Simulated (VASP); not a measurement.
Here is the system:

```
CELL_PARAMETERS angstrom
      0.00000     3.27276     3.27276
      3.27276     0.00000     3.27276
      3.27276     3.27276     0.00000
ATOMIC_POSITIONS crystal
  Cd 0.00000 0.00000 0.00000
  Te 0.25000 0.25000 0.25000
```

Computed with r2SCAN meta-GGA, VASP's PBE PAW potentials (set 64) (plane waves; VASP). Numerical set-up: 480 eV cut-off, 8×8×8 Γ-centred mesh, Gaussian smearing of 0.050 eV, potentials Cd Te.

Stress in GPa, positive for a compressed cell; the cube axes lie along x, y and z, and the ions stay on their sites.

```json
[
 {"strain": "none", "σxx": "0.32", "σyy": "0.32", "σzz": "0.32"},
 {"strain": "εzz = +0.5 %", "σxx": "0.14", "σyy": "0.14", "σzz": "0.05"},
 {"strain": "εzz = -0.5 %", "σxx": "0.50", "σyy": "0.50", "σzz": "0.58"},
 {"strain": "εzz = +1.0 %", "σxx": "-0.04", "σyy": "-0.04", "σzz": "-0.21"},
 {"strain": "εzz = -1.0 %", "σxx": "0.69", "σyy": "0.69", "σzz": "0.85"},
 {"strain": "εzz = +1.5 %", "σxx": "-0.21", "σyy": "-0.21", "σzz": "-0.47"},
 {"strain": "εzz = -1.5 %", "σxx": "0.88", "σyy": "0.88", "σzz": "1.12"},
 {"strain": "εzz = +2.0 %", "σxx": "-0.37", "σyy": "-0.37", "σzz": "-0.72"},
 {"strain": "εzz = -2.0 %", "σxx": "1.09", "σyy": "1.09", "σzz": "1.39"}
]
```

Question: Fit C11 and C12 to these rows, and predict the stress for εzz = -3.0 %.

Answer: Least squares on Δσ_i = −C11 ε_i − C12 (ε_j + ε_k) over all components shown gives C11 = 53 GPa and C12 = 36 GPa, and so σxx, σyy, σzz = 1.41, 1.41, 1.91 GPa. The run gave 1.51, 1.51, 1.95 GPa; the difference holds the non-linear terms and numerical noise.

Left out are shears, moved atoms, failed runs and, from the fit, strains over 2.5 %.

The compound is CdTe in the zinc blende structure.
